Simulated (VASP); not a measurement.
Calculation: LDA (Ceperley-Alder, Perdew-Zunger), VASP's LDA PAW potentials (set 64) (plane waves; VASP 6.6.1).

The input files of a VASP run:

### INCAR
```
LWAVE = .False.
ENCUT = 300   ! plane-wave cut-off (eV)
SIGMA = 0.1   ! width (eV)
LREAL = .False.
LCHARG = .False.
LMAXMIX = 4   ! l cut-off of mixed one-centre charges
SYSTEM = ZrTiSe4
ISMEAR = -1
PREC = Accurate
NELM = 100   ! most electronic steps
LASPH = .True.   ! aspherical one-centre terms
EDIFF = 1E-6   ! SCF stop (eV)
ISIF = 2   ! forces and stress, cell fixed
ALGO = Normal
```

**POSCAR**
```
ZrTiSe4
1
    6.1000000000     0.0000000000     0.0000000000
    0.0000000000     3.6690000000     0.0000000000
    0.0000000000     0.0000000000     6.2000000000
Se Ti Zr
4 1 1
Direct
  0.2500000000   0.0000000000   0.3300000000
  0.7500000000   0.0000000000   0.6700000000
  0.2500000000   0.5000000000   0.8300000000
  0.7500000000   0.5000000000   0.1700000000
  0.0000000000   0.0000000000   0.0000000000
  0.0000000000   0.5000000000   0.5000000000
```

KPOINTS:
```
K-points
0
G
3 5 3
```

POTCAR, in this order: Se Ti_sv Zr_sv (LDA.64 set). Program: vasp_std.

The run wrote:

### OUTCAR
```
 ion  position               nearest neighbor table
   1  0.250  0.000  0.330-   5 2.55   6 2.61   6 2.61
   2  0.750  0.000  0.670-   5 2.55   6 2.61   6 2.61
   3  0.250  0.500  0.830-   6 2.55   5 2.61   5 2.61
   4  0.750  0.500  0.170-   6 2.55   5 2.61   5 2.61
   5  0.000  0.000  0.000-   1 2.55   2 2.55   3 2.61   4 2.61   3 2.61   4 2.61
   6  0.000  0.500  0.500-   3 2.55   4 2.55   1 2.61   2 2.61   1 2.61   2 2.61
  LATTYP: Found a simple orthorhombic cell.
 ALAT       =     3.6690000000
 B/A-ratio  =     1.6625783592
 C/A-ratio  =     1.6898337422
 Subroutine PRICEL returns:
 Original cell was already a primitive cell.
 Subroutine GETGRP returns: Found  4 space group operations
The static configuration has the point symmetry C_2h.
The dynamic configuration has the point symmetry C_2h.
 Subroutine INISYM returns: Found  4 space group operations
 Subroutine IBZKPT returns following result:
 Found     15 irreducible k-points:

 Following reciprocal coordinates:
            Coordinates               Weight
  0.000000  0.000000  0.000000      1.000000
  0.333333  0.000000  0.000000      2.000000
  0.000000  0.200000  0.000000      2.000000
...
```

### OSZICAR
```
       N       E                     dE             d eps       ncg     rms          rms(c)
DAV:   1     0.349963337773E+03    0.34996E+03   -0.16817E+04   864   0.109E+03
DAV:   2    -0.766569503592E+01   -0.35763E+03   -0.34660E+03   980   0.344E+02
DAV:   3    -0.443150643813E+02   -0.36649E+02   -0.35668E+02  1368   0.974E+01
DAV:   4    -0.463453166200E+02   -0.20303E+01   -0.20246E+01  1168   0.200E+01
DAV:   5    -0.464452550530E+02   -0.99938E-01   -0.99877E-01  1176   0.377E+00    0.214E+01
DAV:   6    -0.442384463864E+02    0.22068E+01   -0.44545E+01  1188   0.395E+01    0.186E+01
DAV:   7    -0.427063192447E+02    0.15321E+01   -0.48442E+01  1244   0.454E+01    0.915E+00
DAV:   8    -0.418700288747E+02    0.83629E+00   -0.36634E+00  1100   0.104E+01    0.427E+00
DAV:   9    -0.416176142197E+02    0.25241E+00   -0.13827E+00  1204   0.653E+00    0.124E+00
DAV:  10    -0.416153776405E+02    0.22366E-02   -0.71812E-02  1120   0.147E+00    0.641E-01
DAV:  11    -0.416132796801E+02    0.20980E-02   -0.10626E-02  1200   0.631E-01    0.244E-01
DAV:  12    -0.416132120548E+02    0.67625E-04   -0.12299E-03  1112   0.245E-01    0.330E-02
DAV:  13    -0.416132050037E+02    0.70512E-05   -0.89399E-05  1176   0.639E-02    0.225E-02
DAV:  14    -0.416132030073E+02    0.19964E-05   -0.15638E-05  1204   0.258E-02    0.857E-03
DAV:  15    -0.416132027667E+02    0.24065E-06   -0.25025E-06   732   0.100E-02
   1 F= -.41613203E+02 E0= -.41576572E+02  d E =-.732620E-01
```

File OUTCAR:
```
------------------------ aborting loop because EDIFF is reached ----------------------------------------
  FORCE on cell =-STRESS in cart. coord.  units (eV):
  Direction    XX          YY          ZZ          XY          YZ          ZX
  --------------------------------------------------------------------------------------
  Total        1.0498047     -1.6511289      0.2224552      0.0000000      0.0000000      1.3708994
  in kB       12.1213187    -19.0643645      2.5685252      0.0000000      0.0000000     15.8287614
  external PRESSURE =      -1.4581736 kB  Pullay stress =       0.0000000 kB
  volume of cell :      138.76
      direct lattice vectors                 reciprocal lattice vectors
     6.100000000  0.000000000  0.000000000     0.163934426  0.000000000  0.000000000
     0.000000000  3.669000000  0.000000000     0.000000000  0.272553829  0.000000000
     0.000000000  0.000000000  6.200000000     0.000000000  0.000000000  0.161290323
 POSITION                                       TOTAL-FORCE (eV/Angst)
 -----------------------------------------------------------------------------------
      1.52500      0.00000      2.04600         0.653503     -0.000000     -0.649279
      4.57500      0.00000      4.15400        -0.653503     -0.000000      0.649279
      1.52500      1.83450      5.14600         0.255785      0.000000      1.102361
      4.57500      1.83450      1.05400        -0.255785     -0.000000     -1.102361
      0.00000      0.00000      0.00000         0.000000     -0.000000      0.000000
      0.00000      1.83450      3.10000         0.000000     -0.000000      0.000000
 -----------------------------------------------------------------------------------
    total drift:                               -0.000000     -0.000000      0.000000
  FREE ENERGIE OF THE ION-ELECTRON SYSTEM (eV)
  ---------------------------------------------------
  free  energy   TOTEN  =       -41.6132027667 eV

  energy  without entropy=      -41.5399407389  energy(sigma->0) =      -41.57657175
```
(Selected blocks of OUTCAR.)

At this cut-off the stress carries a Pulay error, which pulls relaxed volumes low.

The structure comes from a measured ZrTiSe4 entry of the Crystallography Open Database, whose conditions weren't checked. The cell was not relaxed at this level. The k-mesh is coarse (spacing up to 0.34 per Å, 2π included), so the numbers may not be converged in it. The run is one of a series of settings (GGA removed, POTCAR Se Ti_sv Zr_sv (LDA.64 set) against the base run), some of them coarse on purpose.
